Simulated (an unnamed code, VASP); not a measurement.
# One calculation of PdS2, two programs

```
Pd S
1.0
     3.31915    0.00000    0.00000
    -1.65958    2.87447    0.00000
     0.00000    0.00000   32.00000
Pd S
1 2
Direct
  0.00000 0.00000 0.50000
  0.33333 0.66667 0.54399
  0.66667 0.33333 0.45601
```

The cell was built by a generator and needn't be a form met in nature.

Alike in both runs: task single point; functional PBE; dispersion D3(BJ); k mesh 6 × 6 × 1; occupations gaussian, width 0.1 eV; no spin polarisation.

```csv
,VASP,unnamed code
version,VASP 6.6.1,unnamed code
potentials or method,"VASP PAW PBE potentials, release 64 (Pd, S)","scalar-relativistic, plane waves, PAW"
plane-wave cutoff (eV),520,420
valence electrons in the cell,22,30
```

```tsv
	VASP	unnamed code	unnamed code less VASP
gap on the k mesh at the Fermi level (eV)	0.86	0.87	+0.010
least direct gap on the mesh (eV)	1.12	1.12	+0.006
rms of the force components (eV/Å)	0.181	0.167	-0.0140
```

Atom by atom the forces differ by 0.014 eV/Å (rms over components). The two sets of potentials don't hold the same shells in valence.

PBE gaps usually lie below the measured ones, often by a third to a half.

How long it took:

- unnamed code: 1.3 s of wall time on 1 thread of an AMD EPYC 9R45 (Zen 5), started by `dft run input.yaml --threads 1 --pin off --max-ram 3072MiB --backend cpu --events-out ev --progress --plain --runs-dir out`.

Each run was timed once on a shared host, so it is rough. A run may also have computed things that aren't shown. The unnamed code was a development build. These times show the scale of the cost.
